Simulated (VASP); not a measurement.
# RbSi (Cm) in VASP: notebook

The runs below take RbSi through single point, with PBEsol.

All numbers are computed with VASP 6.6.1; they aren't measurements. Logs are shortened: lines on timing, memory, paths and dates and some standing lists are left out, and cuts for length are marked.

## 1. The cell of the first run

The structure is monoclinic, space group Cm (No. 8). The conventional cell has a = 9.111 Å, b = 4.474 Å, c = 5.369 Å, α = 90.00°, β = 126.11°, γ = 90.00°. Within 3.5 Å of Rb (site symmetry m) lie 2 Si at 2.67 to 2.70 Å. Si (site symmetry m) has 2 Rb at 2.67 to 2.70 Å within 3.5 Å.

## 2. Single point, PBEsol

Contents of INCAR:

```
SYSTEM = RbSi
PREC = Accurate ; ENCUT = 520
EDIFF = 1E-6 ; ISMEAR = 0
SIGMA = 0.05 ; LREAL = .False.
LASPH = .True. ; NELM = 60
ALGO = Normal ; ISIF = 2
LWAVE = .False. ; LCHARG = .False.
GGA = PS ; NBANDS = 14
```

Contents of KPOINTS:

```
regular mesh
0
Gamma
  7 7 7
  0 0 0
```

Contents of POSCAR:

```
RbSi
1.0
   -2.2370371200      2.6846249300      3.6806333900
    2.2370371200     -2.6846249300      3.6806333900
    2.2370371200      2.6846249300     -3.6806333900
Rb Si
1 1
Direct
    0.0100190000      0.0047000000      0.0048570000
    0.5017240000     -0.0007850000      0.5020630000
```

Potentials or basis: VASP PAW PBE potentials, release 64 (Rb_sv, Si).

The run is started by

```sh
$ cat potpaw_PBE.64/Rb_sv/POTCAR potpaw_PBE.64/Si/POTCAR > POTCAR
$ mpirun -np 1 vasp_std > vasp.out
```

OUTCAR:

```text
SYSTEM = RbSi
   PREC = Accurate
   ENCUT = 520
   EDIFF = 1E-6
   ISMEAR = 0
   LREAL = .False.
   LASPH = .True.
   NELM = 60
   ISIF = 2
   GGA = PS

 ion  position               nearest neighbor table
   1  0.010  0.005  0.005-   2 2.67   2 2.70   2 4.27   2 4.27   2 4.34   2 4.34
   2  0.502  0.999  0.502-   1 2.67   1 2.70   1 4.27   1 4.27   1 4.34   1 4.34

  LATTYP: Found a body centered orthorhombic cell.
 ALAT       =     4.4740742400
 B/A-ratio  =     1.2000806361
 C/A-ratio  =     1.6453161895

  Lattice vectors:

 A1 = (  -2.2370371200,   2.6846249300,   3.6806333900)
 A2 = (   2.2370371200,  -2.6846249300,   3.6806333900)
 A3 = (   2.2370371200,   2.6846249300,  -3.6806333900)

Analysis of symmetry for initial positions (statically):
=====================================================================
 Subroutine PRICEL returns:
 Original cell was already a primitive cell.

 Routine SETGRP: Setting up the symmetry group for a
 body centered orthorhombic supercell.

 Subroutine GETGRP returns: Found  1 space group operations
 (whereof  1 operations were pure point group operations)
 out of a pool of  8 trial point group operations.

The static configuration has the point symmetry C_1 .

Analysis of symmetry for dynamics (positions and initial velocities):
=====================================================================
 Subroutine PRICEL returns:
 Original cell was already a primitive cell.

 Routine SETGRP: Setting up the symmetry group for a
 body centered orthorhombic supercell.

 Subroutine GETGRP returns: Found  1 space group operations
 (whereof  1 operations were pure point group operations)
 out of a pool of  8 trial point group operations.

The dynamic configuration has the point symmetry C_1 .

 Subroutine INISYM returns: Found  1 space group operations
 (whereof  1 operations are pure point group operations),
 and found     1 'primitive' translations

----------------------------------------------------------------------------------------

                                     Primitive cell

  volume of cell :      88.4177

  direct lattice vectors                    reciprocal lattice vectors
    -2.237037120  2.684624930  3.680633390     0.000000000  0.186245756  0.135846184
     2.237037120 -2.684624930  3.680633390     0.223509925  0.000000000  0.135846184
     2.237037120  2.684624930 -3.680633390     0.223509925  0.186245756  0.000000000

  length of vectors
     5.075293907  5.075293907  5.075293907     0.230524765  0.261554722  0.290936709

  position of ions in fractional coordinates (direct lattice)
     0.010019000  0.004700000  0.004857000
     0.501724000  0.999215000  0.502063000

  ion indices of the primitive-cell ions
   primitive index   ion index
                 1           1
                 2           2

----------------------------------------------------------------------------------------

 KPOINTS: regular mesh

Automatic generation of k-mesh.
 Grid dimensions read from file:
 generate k-points for:    7    7    7

 Generating k-lattice:

  Cartesian coordinates                     Fractional coordinates (reciprocal lattice)
     0.000000000  0.026606537  0.019406598     0.142857143  0.000000000 -0.000000000
     0.031929989  0.000000000  0.019406598     0.000000000  0.142857143 -0.000000000
     0.031929989  0.026606537  0.000000000     0.000000000  0.000000000  0.142857143

  Length of vectors
     0.032932109  0.037364960  0.041562387

  Shift w.r.t. Gamma in fractional coordinates (k-lattice)
     0.000000000  0.000000000  0.000000000

 Subroutine IBZKPT returns following result:
 ===========================================

 Found    172 irreducible k-points:

 Following reciprocal coordinates:
            Coordinates               Weight
  0.000000  0.000000  0.000000      1.000000
  0.142857  0.000000 -0.000000      2.000000
 -0.000000 -0.142857  0.142857      2.000000
  0.285714  0.000000 -0.000000      2.000000
 -0.000000 -0.285714  0.285714      2.000000
  0.428571  0.000000 -0.000000      2.000000
[... 16 lines left out ...]
  0.285714  0.000000  0.142857      2.000000
  0.000000  0.285714 -0.428571      2.000000
 [... further k-points ...]
   k-points           NKPTS =    172   k-points in BZ     NKDIM =    172   number of bands    NBANDS=     14
   number of dos      NEDOS =    301   number of ions     NIONS =      2
   total plane-waves  NPLWV =  64000
   dimension x,y,z NGX =    40 NGY =   40 NGZ =   40
   dimension x,y,z NGXF=    80 NGYF=   80 NGZF=   80
   ions per type =               1   1
   NGX,Y,Z   is equivalent  to a cutoff of  13.10, 13.10, 13.10 a.u.
   NGXF,Y,Z  is equivalent  to a cutoff of  26.20, 26.20, 26.20 a.u.
 SYSTEM =  RbSi
   PREC   = accura    normal or accurate (medium, high low for compatibility)
   ISTART =      0    job   : 0-new  1-cont  2-samecut
   ICHARG =      2    charge: 1-file 2-atom 10-const
   ISPIN  =      1    spin polarized calculation?
   LNONCOLLINEAR =      F non collinear calculations
   LSORBIT =      F    spin-orbit coupling
   LASPH  =      T    aspherical Exc in radial PAW
   ENCUT  =  520.0 eV  38.22 Ry    6.18 a.u.   9.44  9.44  9.44*2*pi/ulx,y,z
   NELM   =     60;   NELMIN=  2; NELMDL= -5     # of ELM steps
   EDIFF  = 0.1E-05   stopping-criterion for ELM
   LREAL  =      F    real-space projection
   EDIFFG = 0.1E-04   stopping-criterion for IOM
   NSW    =      0    number of steps for IOM
   IBRION =     -1    ionic relax: 0-MD 1-quasi-New 2-CG
   NFREE  =      0    steps in history (QN), initial steepest desc. (CG)
   ISIF   =      2    stress and relaxation
   ISYM   =      2    0-nonsym 1-usesym 2-fastsym
   POTIM  = 0.5000    time-step for ionic-motion
   TEBEG  =    0.0;   TEEND  =   0.0 temperature during run
   PSTRESS=    0.0 pullay stress
   NELECT =      13.0000    total number of electrons
   NUPDOWN=      -1.0000    fix difference up-down
   EMIN   =  10.00;   EMAX   =-10.00  energy-range for DOS
   EFERMI =   0.00;   METHOD = LEGACY
   ISMEAR =     0;   SIGMA  =   0.05  broadening in eV -4-tet -1-fermi 0-gaus
   EFERMI_NEDOS =   21; number of points for ismear=-14 and -15
   IALGO  =     38    algorithm
   IMIX   =      4    mixing-type and parameters
     AMIX     =   0.40;   BMIX     =  1.00
     AMIX_MAG =   1.60;   BMIX_MAG =  1.00
  volume/ion in A,a.u.               =      44.21       298.34
  Fermi-wavevector in a.u.,A,eV,Ry     =   0.864058  1.632833 10.158055  0.746596
  Thomas-Fermi vector in A             =   1.982099
   LORBIT       =      0    0 simple, 1 ext, 2 COOP (PROOUT), +10 PAW based schemes
   GGA     = PS    functional components
   LHFCALC =     F    Hartree Fock is set to
   AEXX    =    0.0000 exact exchange contribution
   IVDW    =     0    specifies the selected vdW correction
   LEPSILON=     F    determine dielectric tensor
   LRPA    =     F    only Hartree local field effects (RPA)
 non-spin polarized calculation
 Gauss-broadening in eV      SIGMA  =   0.05
  energy-cutoff  :      520.00
  volume of cell :       88.42
 maximum number of plane-waves:      2401
 NGX is ok and might be reduce to    40
   NGX = 19   NGY = 19   NGZ = 19

 number of electron      13.0000000 magnetization

 Free energy of the ion-electron system (eV)
  ---------------------------------------------------
  ext. energy  EPLUGINS =         0.00000000
  ---------------------------------------------------
  free energy    TOTEN  =        -3.24809112 eV

  energy without entropy =       -3.24306073  energy(sigma->0) =       -3.24557592

 E-fermi :   0.4159     XC(G=0):  -7.1513

 val. band max:        0.4103566928   @ k =  -0.2857   0.2857  -0.4286
 cond. band min:       0.4209092410   @ k =  -0.2857   0.2857   0.2857
 fundamental gap:      0.0105525481
 Fermi energy:         0.4158737362

 k-point     1 :       0.0000    0.0000    0.0000
  band No.  band energies     occupation
      1     -26.9067      2.00000
      2     -11.6543      2.00000
      3     -10.8947      2.00000
      4     -10.8453      2.00000
      5      -6.4111      2.00000
      6       1.3121      0.00000
      7       1.9618      0.00000
      8       2.1199      0.00000
      9       2.8529      0.00000
     10       3.5904      0.00000
     11       5.4606      0.00000
     12       5.6141      0.00000
     13       5.9603      0.00000
     14       7.5350      0.00000

 k-point     2 :       0.1429    0.0000   -0.0000
  band No.  band energies     occupation
      1     -26.9055      2.00000
      2     -11.7147      2.00000
      3     -10.8961      2.00000
      4     -10.8553      2.00000
      5      -6.1740      2.00000
      6       0.7733      0.00000
      7       1.7790      0.00000
      8       2.1716      0.00000
      9       2.5085      0.00000
     10       4.2118      0.00000
     11       5.7787      0.00000
     12       5.8153      0.00000
     13       5.9447      0.00000
     14       7.1526      0.00000

 k-point     3 :      -0.0000   -0.1429    0.1429
  band No.  band energies     occupation
      1     -26.9055      2.00000
      2     -11.7148      2.00000
      3     -10.8961      2.00000
      4     -10.8553      2.00000
      5      -6.1739      2.00000
      6       0.7738      0.00000
      7       1.7791      0.00000
      8       2.1729      0.00000
      9       2.5067      0.00000
     10       4.2111      0.00000
     11       5.7750      0.00000
     12       5.8151      0.00000
     13       5.9483      0.00000
     14       7.1537      0.00000
[... 324 lines left out ...]
 k-point    23 :       0.2857    0.0000    0.1429
  band No.  band energies     occupation
      1     -26.8999      2.00000
      2     -11.9284      2.00000
      3     -10.9308      2.00000
      4     -10.8838      2.00000
      5      -4.9684      2.00000
      6      -0.4661      2.00000
      7       0.3860      1.60181
      8       0.7982      0.00000
      9       3.6767      0.00000
     10       5.2342      0.00000
     11       6.0414      0.00000
     12       6.5498      0.00000
     13       7.4145      0.00000
     14       7.8461      0.00000

 k-point    24 :       0.0000    0.2857   -0.4286
  band No.  band energies     occupation
      1     -26.8999      2.00000
      2     -11.9285      2.00000
      3     -10.9308      2.00000
      4     -10.8837      2.00000
      5      -4.9682      2.00000
      6      -0.4652      2.00000
      7       0.3861      1.60003
      8       0.7984      0.00000
      9       3.6757      0.00000
     10       5.2336      0.00000
     11       6.0405      0.00000
     12       6.5469      0.00000
     13       7.4172      0.00000
     14       7.8470      0.00000

 [... further k-points ...]

------------------------ aborting loop because EDIFF is reached ----------------------------------------

  FORCE on cell =-STRESS in cart. coord.  units (eV):
  Direction    XX          YY          ZZ          XY          YZ          ZX
  --------------------------------------------------------------------------------------
  -------------------------------------------------------------------------------------
  Total       -2.1179238      7.6417334     -1.6636486      0.0000074     -0.0070715     -0.0000060
  in kB      -38.3779304    138.4723625    -30.1462170      0.0001338     -0.1281399     -0.0001082
  external PRESSURE =      23.3160717 kB  Pullay stress =       0.0000000 kB

 VOLUME and BASIS-vectors are now :
 -----------------------------------------------------------------------------
  energy-cutoff  :      520.00
  volume of cell :       88.42
      direct lattice vectors                 reciprocal lattice vectors
    -2.237037120  2.684624930  3.680633390     0.000000000  0.186245756  0.135846184
     2.237037120 -2.684624930  3.680633390     0.223509925  0.000000000  0.135846184
     2.237037120  2.684624930 -3.680633390     0.223509925  0.186245756  0.000000000

 POSITION                                       TOTAL-FORCE (eV/Angst)
 -----------------------------------------------------------------------------------
     -0.00103      0.02732      0.03630        -0.000028     -0.182183      0.023088
      2.23604      0.01227      3.67650         0.000028      0.182183     -0.023088
 -----------------------------------------------------------------------------------
    total drift:                                0.000008      0.000144     -0.000002

  FREE ENERGIE OF THE ION-ELECTRON SYSTEM (eV)
  ---------------------------------------------------
  free  energy   TOTEN  =        -3.2480911161 eV

  energy  without entropy=       -3.2430607332  energy(sigma->0) =       -3.24557592
```

Wall time 7.5 min (1 thread of Oxide Virtual Turin-like, shared host); peak memory 0.34 GiB.

What came out:

- Free energy: -3.2481 eV
- Pressure: 2.3 GPa
- Largest force: 0.184 eV/Å

Forces in eV/Å, atoms in the order of the input:
```
Rb   0.000 -0.182  0.023
Si   0.000  0.182 -0.023
```

Caveat: the PAW data sets were made with another functional, which shifts forces and pressure a little.

## 3. Single point, PBEsol

Contents of INCAR:

```
SYSTEM = RbSi
  PREC = Accurate
  ENCUT = 520
  EDIFF = 1E-6
  ISMEAR = 0
  SIGMA = 0.05
  LREAL = .False.
  LASPH = .True.
  NELM = 100
  ALGO = Normal
  ISIF = 2
  LWAVE = .False.
  LCHARG = .False.
  GGA = PS
  NBANDS = 14
```

Contents of KPOINTS:

```
Automatic mesh
0
Gamma
  9 9 9
  0 0 0
```

POSCAR is that of step 2.

Potentials or basis: VASP PAW PBE potentials, release 64 (Rb_sv, Si).

The run is started by

```sh
$ cat potpaw_PBE.64/Rb_sv/POTCAR potpaw_PBE.64/Si/POTCAR > POTCAR
$ mpirun -np 1 vasp_std > vasp.out
```

Run time: 14 min. Hardware: 1 thread of Oxide Virtual Turin-like, shared host; peak memory 0.53 GiB.

The run converged. Its results:

* Free energy: -3.2398 eV
* Pressure: 2.2 GPa
* Largest force: 0.186 eV/Å

Forces in eV/Å, atoms in the order of the input:
```
Rb   0.000 -0.180  0.048
Si   0.000  0.180 -0.048
```

Stress tensor (GPa, compression positive):
```
-3.74  0.00  0.00
 0.00 13.58 -0.01
 0.00 -0.01 -3.13
```

Levels at points of the mesh, in eV from the Fermi level:
```
           k point  band 2  band 3  band 4  band 5  band 6  band 7  band 8  band 9  band 10  band 11
(0.00, 0.00, 0.00)  -12.10  -11.34  -11.29   -6.85    0.88    1.52    1.68    2.41     3.15     5.02
```

Caveat: the PAW data sets were made with another functional, which shifts forces and pressure a little.

## 4. Single point, PBEsol

Contents of INCAR:

```
PREC = Accurate ; ENCUT = 520
EDIFF = 1E-6 ; ISMEAR = 0
SIGMA = 0.05 ; LREAL = False
LASPH = True ; NELM = 100
ALGO = Normal ; ISIF = 2
LWAVE = False ; LCHARG = False
GGA = PS ; NBANDS = 14
```

Contents of KPOINTS:

```
Automatic mesh
0
Gamma
  11 11 11
```

POSCAR is that of step 3.

The run is started by

```sh
$ cat potpaw_PBE.64/Rb_sv/POTCAR potpaw_PBE.64/Si/POTCAR > POTCAR
$ mpirun -np 1 vasp_std > vasp.out
```

Wall time 16 min (1 thread of Oxide Virtual Turin-like, shared host); peak memory 0.82 GiB.

Results (log left out):

| Quantity | Value |
| --- | --- |
| Free energy | -3.2384 eV |
| Pressure | 2.3 GPa |
| Largest force | 0.186 eV/Å |

Forces on the atoms (eV/Å):
```
Rb   0.000 -0.181  0.044
Si   0.000  0.181 -0.044
```

Stress tensor (GPa, compression positive):
```
-3.88  0.00  0.00
 0.00 14.02 -0.01
 0.00 -0.01 -3.10
```

Levels at points of the mesh, in eV from the Fermi level:
```csv
k point,band 3,band 4,band 5,band 6,band 7,band 8,band 9,band 10
"(0.00, 0.00, 0.00)",-11.35,-11.30,-6.87,0.86,1.50,1.66,2.39,3.14
```

Caveat: the PAW data sets were made with another functional, which shifts forces and pressure a little.

## 5. Summary

```csv
k mesh,gap on the mesh (eV),pressure (GPa),largest force (eV/Å)
7 × 7 × 7,none,2.3,0.18
9 × 9 × 9,none,2.2,0.19
11 × 11 × 11,none,2.3,0.19
```

Alike in all rows: task single point; level PBEsol; potentials or basis VASP PAW PBE potentials, release 64 (Rb_sv, Si); no spin polarisation; cell as given; cutoff (eV) 520; smearing gaussian 0.05 eV.

Every run on the cell as given and a fine mesh finds a metal.

Caveats: the PAW data sets were made with another functional, which shifts forces and pressure a little.

Total energies depend on the potentials used, so only differences within one code and one set of settings carry meaning.
